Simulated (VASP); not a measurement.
PbS (rock salt), at 1.04 of the tabulated volume:

```
CELL_PARAMETERS angstrom
      0.00000     3.00908     3.00908
      3.00908     0.00000     3.00908
      3.00908     3.00908     0.00000
ATOMIC_POSITIONS crystal
  Pb 0.00000 0.00000 0.00000
  S  0.50000 0.50000 0.50000
```

The highest filled band near L, direction along the valley's axis, from mBJ (TB09) with spin-orbit coupling in VASP (PAW); its two spin partners are averaged. The gap over the points computed is 0.79 eV, and the next band on that side lies 1.77 eV away at the edge.

Settings: 400 eV cut-off, 9×9×9 Γ-centred mesh, Gaussian smearing of 0.050 eV, potentials Pb_d S.

| distance from the edge in k (1/Å) | distance in energy (meV) |
|---|---|
| 0.018 | 4.1 |
| 0.025 | 7.8 |
| 0.035 | 15.0 |
| 0.050 | 30.0 |
| 0.070 | 56.8 |

Q: Fit E(1 + αE) = ħ²k²/2m* (ħ²/2m0 = 3.810 eV Å²) and predict the row at 0.095 1/Å.

A: Least squares on the energies gives the hole mass m* = 0.304 m0 and α = 1.42 per eV, and so 99.1 meV. The run gave 99.1 meV, +0.0 meV from the fit.

Left out are points under 3 meV from the edge, since the levels carry 0.1 meV, and points farther than half the way to the next band.

The compound is PbS in the rock salt structure. The cell was not relaxed at this level.
